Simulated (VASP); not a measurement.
# BiPt (Fm-3m) in VASP: settings compared

Aim: see how the results for BiPt move with the level of theory and the settings. Levels: PBE, r2SCAN. Tasks: single point.

Everything below comes from runs of VASP 6.6.1. Logs are shortened: lines on timing, memory, paths and dates and some standing lists are left out, and cuts for length are marked.

## 1. The cell of the first run

Symmetry: Fm-3m, No. 225, cubic system. The conventional cell has a = 5.608 Å, b = 5.608 Å, c = 5.608 Å, α = 90.00°, β = 90.00°, γ = 90.00°. Within 3.7 Å of Pt (site symmetry m-3m) lie 6 Bi at 2.80 Å. Bi (site symmetry m-3m) has 6 Pt at 2.80 Å within 3.7 Å.

## 2. Single point, PBE

INCAR reads:

```
SYSTEM = BiPt
PREC = Accurate
ENCUT = 500
EDIFF = 1E-6
ISMEAR = 0
SIGMA = 0.05
LREAL = .False.
LASPH = .True.
NELM = 120
ALGO = Normal
ISIF = 2
LWAVE = .False.
LCHARG = .False.
GGA = PE
NBANDS = 20
GGA_COMPAT = .False.
```

KPOINTS reads:

```
regular mesh
0
Gamma
  6 6 6
  0 0 0
```

POSCAR reads:

```
BiPt
1.0
    0.0000000000      2.8041604816      2.8041604816
    2.8041604816      0.0000000000      2.8041604816
    2.8041604816      2.8041604816      0.0000000000
Pt Bi
1 1
Direct
    0.5000000000      0.5000000000      0.5000000000
    0.0000000000      0.0000000000      0.0000000000
```

Potentials or basis: VASP PAW PBE potentials, release 64 (Pt, Bi_d).

The run is started by

```bash
cat potpaw_PBE.64/Pt/POTCAR potpaw_PBE.64/Bi_d/POTCAR > POTCAR
mpirun -np 1 vasp_std > vasp.out
```

OUTCAR:

```text
SYSTEM = BiPt
   PREC = Accurate
   ENCUT = 500
   EDIFF = 1E-6
   ISMEAR = 0
   LREAL = .False.
   LASPH = .True.
   NELM = 120
   ISIF = 2
   GGA = PE

 ion  position               nearest neighbor table
   1  0.500  0.500  0.500-   2 2.80   2 2.80   2 2.80   2 2.80   2 2.80   2 2.80
   2  0.000  0.000  0.000-   1 2.80   1 2.80   1 2.80   1 2.80   1 2.80   1 2.80

  LATTYP: Found a face centered cubic cell.
 ALAT       =     5.6083209632

  Lattice vectors:

 A1 = (   0.0000000000,   2.8041604816,   2.8041604816)
 A2 = (   2.8041604816,   0.0000000000,   2.8041604816)
 A3 = (   2.8041604816,   2.8041604816,   0.0000000000)

Analysis of symmetry for initial positions (statically):
=====================================================================
 Subroutine PRICEL returns:
 Original cell was already a primitive cell.

 Routine SETGRP: Setting up the symmetry group for a
 face centered cubic supercell.

 Subroutine GETGRP returns: Found 48 space group operations
 (whereof 48 operations were pure point group operations)
 out of a pool of 48 trial point group operations.

The static configuration has the point symmetry O_h .

Analysis of symmetry for dynamics (positions and initial velocities):
=====================================================================
 Subroutine PRICEL returns:
 Original cell was already a primitive cell.

 Routine SETGRP: Setting up the symmetry group for a
 face centered cubic supercell.

 Subroutine GETGRP returns: Found 48 space group operations
 (whereof 48 operations were pure point group operations)
 out of a pool of 48 trial point group operations.

The dynamic configuration has the point symmetry O_h .

 Subroutine INISYM returns: Found 48 space group operations
 (whereof 48 operations are pure point group operations),
 and found     1 'primitive' translations

----------------------------------------------------------------------------------------

                                     Primitive cell

  volume of cell :      44.1000

  direct lattice vectors                    reciprocal lattice vectors
     0.000000000  2.804160482  2.804160482    -0.178306485  0.178306485  0.178306485
     2.804160482  0.000000000  2.804160482     0.178306485 -0.178306485  0.178306485
     2.804160482  2.804160482  0.000000000     0.178306485  0.178306485 -0.178306485

  length of vectors
     3.965681784  3.965681784  3.965681784     0.308835892  0.308835892  0.308835892

  position of ions in fractional coordinates (direct lattice)
     0.500000000  0.500000000  0.500000000
     0.000000000  0.000000000  0.000000000

  ion indices of the primitive-cell ions
   primitive index   ion index
                 1           1
                 2           2

----------------------------------------------------------------------------------------

 KPOINTS: regular mesh

Automatic generation of k-mesh.
 Grid dimensions read from file:
 generate k-points for:    6    6    6

 Generating k-lattice:

  Cartesian coordinates                     Fractional coordinates (reciprocal lattice)
    -0.029717748  0.029717748  0.029717748     0.166666667  0.000000000  0.000000000
     0.029717748 -0.029717748  0.029717748     0.000000000  0.166666667  0.000000000
     0.029717748  0.029717748 -0.029717748     0.000000000  0.000000000  0.166666667

  Length of vectors
     0.051472649  0.051472649  0.051472649

  Shift w.r.t. Gamma in fractional coordinates (k-lattice)
     0.000000000  0.000000000  0.000000000

 Subroutine IBZKPT returns following result:
 ===========================================

 Found     16 irreducible k-points:

 Following reciprocal coordinates:
            Coordinates               Weight
  0.000000  0.000000  0.000000      1.000000
  0.166667  0.000000  0.000000      8.000000
  0.333333  0.000000  0.000000      8.000000
  0.500000  0.000000  0.000000      4.000000
  0.166667  0.166667  0.000000      6.000000
  0.333333  0.166667  0.000000     24.000000
[... 8 lines left out ...]
 -0.333333  0.333333  0.166667     24.000000
 -0.333333  0.500000  0.166667     12.000000
   k-points           NKPTS =     16   k-points in BZ     NKDIM =     16   number of bands    NBANDS=     20
   number of dos      NEDOS =    301   number of ions     NIONS =      2
   total plane-waves  NPLWV =  27000
   dimension x,y,z NGX =    30 NGY =   30 NGZ =   30
   dimension x,y,z NGXF=    60 NGYF=   60 NGZF=   60
   ions per type =               1   1
   NGX,Y,Z   is equivalent  to a cutoff of  12.58, 12.58, 12.58 a.u.
   NGXF,Y,Z  is equivalent  to a cutoff of  25.15, 25.15, 25.15 a.u.
 SYSTEM =  BiPt
   PREC   = accura    normal or accurate (medium, high low for compatibility)
   ISTART =      0    job   : 0-new  1-cont  2-samecut
   ICHARG =      2    charge: 1-file 2-atom 10-const
   ISPIN  =      1    spin polarized calculation?
   LNONCOLLINEAR =      F non collinear calculations
   LSORBIT =      F    spin-orbit coupling
   LASPH  =      T    aspherical Exc in radial PAW
   ENCUT  =  500.0 eV  36.75 Ry    6.06 a.u.   7.23  7.23  7.23*2*pi/ulx,y,z
   NELM   =    120;   NELMIN=  2; NELMDL= -5     # of ELM steps
   EDIFF  = 0.1E-05   stopping-criterion for ELM
   LREAL  =      F    real-space projection
[... 7 lines left out ...]
   TEBEG  =    0.0;   TEEND  =   0.0 temperature during run
   PSTRESS=    0.0 pullay stress
   NELECT =      25.0000    total number of electrons
   NUPDOWN=      -1.0000    fix difference up-down
   EMIN   =  10.00;   EMAX   =-10.00  energy-range for DOS
   EFERMI =   0.00;   METHOD = LEGACY
   ISMEAR =     0;   SIGMA  =   0.05  broadening in eV -4-tet -1-fermi 0-gaus
   EFERMI_NEDOS =   21; number of points for ismear=-14 and -15
   IALGO  =     38    algorithm
   IMIX   =      4    mixing-type and parameters
     AMIX     =   0.40;   BMIX     =  1.00
     AMIX_MAG =   1.60;   BMIX_MAG =  1.00
  volume/ion in A,a.u.               =      22.05       148.80
  Fermi-wavevector in a.u.,A,eV,Ry     =   1.354904  2.560398 24.977110  1.835766
  Thomas-Fermi vector in A             =   2.482037
   LORBIT       =      0    0 simple, 1 ext, 2 COOP (PROOUT), +10 PAW based schemes
   GGA     = PE    functional components
   LHFCALC =     F    Hartree Fock is set to
   AEXX    =    0.0000 exact exchange contribution
   IVDW    =     0    specifies the selected vdW correction
   LEPSILON=     F    determine dielectric tensor
   LRPA    =     F    only Hartree local field effects (RPA)
 non-spin polarized calculation
 Gauss-broadening in eV      SIGMA  =   0.05
  energy-cutoff  :      500.00
  volume of cell :       44.10
 maximum number of plane-waves:      1139
 NGX is ok and might be reduce to    30
   NGX = 15   NGY = 15   NGZ = 15

 number of electron      25.0000007 magnetization

 Free energy of the ion-electron system (eV)
  ---------------------------------------------------
  ext. energy  EPLUGINS =         0.00000000
  ---------------------------------------------------
  free energy    TOTEN  =       -10.05823143 eV

  energy without entropy =      -10.05523122  energy(sigma->0) =      -10.05673132

 E-fermi :   9.4442     XC(G=0): -11.5322

 val. band max:        9.4200869801   @ k =  -0.3333   0.3333   0.1667
 cond. band min:       9.4816685705   @ k =   0.3333   0.3333   0.0000
 fundamental gap:      0.0615815905
 Fermi energy:         9.4442327678

 k-point     1 :       0.0000    0.0000    0.0000
  band No.  band energies     occupation
      1     -13.5728      2.00000
      2     -13.5728      2.00000
      3     -13.5243      2.00000
      4     -13.5243      2.00000
      5     -13.5243      2.00000
      6      -3.8707      2.00000
[... 12 lines left out ...]
     19      19.4345      0.00000
     20      20.6399      0.00000

 k-point     2 :       0.1667    0.0000    0.0000
  band No.  band energies     occupation
      1     -13.5650      2.00000
      2     -13.5650      2.00000
      3     -13.5207      2.00000
      4     -13.5151      2.00000
      5     -13.5151      2.00000
      6      -3.4932      2.00000
[... 12 lines left out ...]
     19      18.2924      0.00000
     20      21.1652      0.00000

 k-point     3 :       0.3333    0.0000    0.0000
  band No.  band energies     occupation
      1     -13.5524      2.00000
      2     -13.5524      2.00000
      3     -13.5137      2.00000
      4     -13.4933      2.00000
      5     -13.4933      2.00000
      6      -2.4889      2.00000
[... 12 lines left out ...]
     19      19.8871      0.00000
     20      22.3328      0.00000

 k-point     4 :       0.5000    0.0000    0.0000
  band No.  band energies     occupation
      1     -13.5473      2.00000
      2     -13.5473      2.00000
      3     -13.5102      2.00000
      4     -13.4812      2.00000
      5     -13.4812      2.00000
      6      -1.6976      2.00000
[... 12 lines left out ...]
     19      23.2682      0.00000
     20      23.9371      0.00000

 k-point     5 :       0.1667    0.1667    0.0000
  band No.  band energies     occupation
      1     -13.5661      2.00000
      2     -13.5622      2.00000
      3     -13.5302      2.00000
      4     -13.5078      2.00000
      5     -13.5078      2.00000
      6      -3.3861      2.00000
[... 12 lines left out ...]
     19      19.1763      0.00000
     20      21.7028      0.00000
[... 169 lines left out ...]
      6      -1.9002      2.00000
[... 12 lines left out ...]
     19      22.4324      0.00000
     20      22.6077      0.00000

 k-point    14 :       0.5000    0.3333    0.1667
  band No.  band energies     occupation
      1     -13.5661      2.00000
      2     -13.5438      2.00000
      3     -13.5218      2.00000
      4     -13.4855      2.00000
      5     -13.4777      2.00000
      6      -2.0205      2.00000
[... 12 lines left out ...]
     19      21.4580      0.00000
     20      22.8742      0.00000

 k-point    15 :      -0.3333    0.3333    0.1667
  band No.  band energies     occupation
      1     -13.5705      2.00000
      2     -13.5386      2.00000
      3     -13.5036      2.00000
      4     -13.4988      2.00000
      5     -13.4697      2.00000
      6      -1.6457      2.00000
[... 12 lines left out ...]
     19      21.5567      0.00000
     20      23.3141      0.00000

 k-point    16 :      -0.3333    0.5000    0.1667
  band No.  band energies     occupation
      1     -13.5811      2.00000
      2     -13.5394      2.00000
      3     -13.5258      2.00000
      4     -13.4828      2.00000
      5     -13.4623      2.00000
      6      -1.7008      2.00000
[... 12 lines left out ...]
     19      22.7723      0.00000
     20      23.1968      0.00000

------------------------ aborting loop because EDIFF is reached ----------------------------------------

  FORCE on cell =-STRESS in cart. coord.  units (eV):
  Direction    XX          YY          ZZ          XY          YZ          ZX
  --------------------------------------------------------------------------------------
  -------------------------------------------------------------------------------------
  Total        2.3056326      2.3056326      2.3056326      0.0000000     -0.0000000      0.0000000
  in kB       83.7649032     83.7649032     83.7649032      0.0000000     -0.0000000      0.0000000
  external PRESSURE =      83.7649032 kB  Pullay stress =       0.0000000 kB

 VOLUME and BASIS-vectors are now :
 -----------------------------------------------------------------------------
  energy-cutoff  :      500.00
  volume of cell :       44.10
      direct lattice vectors                 reciprocal lattice vectors
     0.000000000  2.804160482  2.804160482    -0.178306485  0.178306485  0.178306485
     2.804160482  0.000000000  2.804160482     0.178306485 -0.178306485  0.178306485
     2.804160482  2.804160482  0.000000000     0.178306485  0.178306485 -0.178306485

 POSITION                                       TOTAL-FORCE (eV/Angst)
 -----------------------------------------------------------------------------------
      2.80416      2.80416      2.80416        -0.000000     -0.000000      0.000000
      0.00000      0.00000      0.00000         0.000000      0.000000     -0.000000
 -----------------------------------------------------------------------------------
    total drift:                               -0.000000      0.000000      0.000000

  FREE ENERGIE OF THE ION-ELECTRON SYSTEM (eV)
  ---------------------------------------------------
  free  energy   TOTEN  =       -10.0582314305 eV

  energy  without entropy=      -10.0552312152  energy(sigma->0) =      -10.05673132
```

Run time: 16 s. Hardware: 1 thread of Intel Xeon 8481C, shared host; peak memory 0.17 GiB.

What came out:

```
Free energy            : -10.0582 eV
Pressure               : 8.4 GPa
Band gap on the k mesh : zero (an odd number of electrons rules out a gap without spin polarisation)
```

Caveat: the cell stands under pressure; spin-orbit coupling is left out, which moves the levels of the heavy elements.

## 3. Single point, r2SCAN (23.45 Å³/atom)

This run uses another cell than the first one, of 23.45 Å³/atom.

POSCAR reads:

```
BiPt
1.0
    0.0000000000      2.8624660968      2.8624660968
    2.8624660968      0.0000000000      2.8624660968
    2.8624660968      2.8624660968      0.0000000000
Pt Bi
1 1
Direct
    0.5000000000      0.5000000000      0.5000000000
    0.0000000000      0.0000000000      0.0000000000
```

INCAR.step1 reads:

```
SYSTEM = BiPt
  PREC = Accurate
  ENCUT = 550
  ISMEAR = 0
  SIGMA = 0.05
  LREAL = .FALSE.
  LASPH = .TRUE.
  NELM = 120
  NBANDS = 20
  GGA = PE
  ALGO = Normal
  EDIFF = 1E-5
  LWAVE = .TRUE.
  LCHARG = .FALSE.
  GGA_COMPAT = .FALSE.
```

INCAR.step2 reads:

```
SYSTEM = BiPt
  PREC = Accurate
  ENCUT = 550
  EDIFF = 1E-6
  ISMEAR = 0
  SIGMA = 0.05
  LREAL = .FALSE.
  LASPH = .TRUE.
  NELM = 120
  ALGO = Normal
  ISIF = 2
  LWAVE = .FALSE.
  LCHARG = .TRUE.
  METAGGA = R2SCAN
  LMIXTAU = .TRUE.
  LELF = .TRUE.
  LVHAR = .TRUE.
  NBANDS = 20
  ISTART = 1
  GGA_COMPAT = .FALSE.
```

KPOINTS reads:

```
Automatic mesh
0
G
  10 10 10
  0 0 0
```

Potentials or basis: VASP PAW PBE potentials, release 64 (Pt, Bi_d).

The run is started by

```bash
cat potpaw_PBE.64/Pt/POTCAR potpaw_PBE.64/Bi_d/POTCAR > POTCAR
cp INCAR.step1 INCAR
mpirun -np 1 vasp_std > vasp.out
cp INCAR.step2 INCAR
mpirun -np 1 vasp_std > vasp.out
```

Run time: 2.2 min. Hardware: 1 thread of Intel Xeon 8481C, shared host; peak memory 0.22 GiB.

It converged, with:

```yaml
Free_energy: -110.2326 eV
Pressure: -1.8 GPa
Band_gap_on_the_k_mesh: zero (an odd number of electrons rules out a gap without spin polarisation)
```

Levels at points of the mesh, in eV from the Fermi level:
```
           k point  band 8  band 9  band 10  band 11  band 12  band 13  band 14  band 15  band 16  band 17
(0.00, 0.00, 0.00)   -3.04   -3.04    -2.85    -2.85     1.47     1.47     1.47     2.76     8.17    10.24
(0.50, 0.00, 0.00)   -4.42   -4.42    -2.51    -2.51    -2.16     4.22     4.63     4.63     6.19     6.19
(0.50, 0.50, 0.00)   -3.60   -2.56    -2.24    -2.24    -1.52    -1.25    -1.25     0.17     7.74    13.17
```

Caveat: the PAW data sets were made with another functional, which shifts forces and pressure a little; spin-orbit coupling is left out, which moves the levels of the heavy elements.

The gap in the log of VASP goes by the Fermi energy; the results here count the filled bands.